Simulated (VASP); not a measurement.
A convergence study with VASP on MoS2 (atoms displaced from the space group 194 structure): one setting is varied, all else stays as given below, so the limit is that of these other settings. The cell's lengths are 1 % over those of the tabulated start and one atom is moved, so it is off equilibrium.

```yaml
crystal:
  lattice:
    - [1.59580, -2.76401, 0.00000]
    - [1.59580, 2.76401, 0.00000]
    - [0.00000, 0.00000, 12.42300]
  atoms:
    - { symbol: Mo, position: [0.33333, 0.66667, 0.25000] }
    - { symbol: Mo, position: [0.66667, 0.33333, 0.75000] }
    - { symbol: S, position: [0.33333, 0.66667, 0.87900] }
    - { symbol: S, position: [0.66667, 0.33333, 0.37900] }
    - { symbol: S, position: [0.66667, 0.33333, 0.12100] }
    - { symbol: S, position: [0.35232, 0.68565, 0.62100] }
```

All values below come from LDA (Ceperley-Alder, Perdew-Zunger), VASP's LDA PAW potentials (set 64) (plane waves; VASP 6.6.1). The tightest run used: 1000 eV cut-off, 9×9×2 Γ-centred mesh, Gaussian smearing of 0.050 eV, potentials Mo_sv S.

Gaps are read on the run's mesh, which can miss a band edge.

The settings run are ENCUT = 150; ENCUT = 250; ENCUT = 350; ENCUT = 450; ENCUT = 550; ENCUT = 600; ENCUT = 650; ENCUT = 700; ENCUT = 750; ENCUT = 800; ENCUT = 850; ENCUT = 1000. From which on does the stress (every component) stay within 0.5 GPa of the tightest run?

From ENCUT = 350 on: it is off by 0.43 there and by no more than 0.5 in any finer run, while ENCUT = 250 is off by 2.75.
| setting | E (eV/atom) | pressure (GPa) | largest force (eV/Å) | gap on the mesh (eV) | plane waves | difference judged (GPa) |
|---|---|---|---|---|---|---|
| ENCUT = 150 | -7.0971 | -162.85 | 1.768 | 0.953 | 492 | 152.92 |
| ENCUT = 250 | -8.0995 | -13.19 | 1.256 | 0.889 | 998 | 2.75 |
| ENCUT = 350 | -8.1101 | -10.90 | 1.283 | 0.887 | 1659 | 0.43 |
| ENCUT = 450 | -8.1108 | -10.58 | 1.286 | 0.887 | 2430 | 0.11 |
| ENCUT = 550 | -8.1111 | -10.53 | 1.286 | 0.887 | 3258 | 0.06 |
| ENCUT = 600 | -8.1112 | -10.52 | 1.287 | 0.887 | 3693 | 0.04 |
| ENCUT = 650 | -8.1113 | -10.51 | 1.288 | 0.887 | 4180 | 0.03 |
| ENCUT = 700 | -8.1113 | -10.50 | 1.288 | 0.887 | 4632 | 0.02 |
| ENCUT = 750 | -8.1113 | -10.49 | 1.288 | 0.887 | 5166 | 0.02 |
| ENCUT = 800 | -8.1113 | -10.49 | 1.288 | 0.887 | 5710 | 0.02 |
| ENCUT = 850 | -8.1113 | -10.49 | 1.288 | 0.887 | 6245 | 0.01 |
| ENCUT = 1000 | -8.1112 | -10.48 | 1.288 | 0.887 | 7912 | 0.00 |

The compound is MoS2 in the 2H layered structure. The cell was not relaxed at this level, atoms are displaced from their ideal sites.
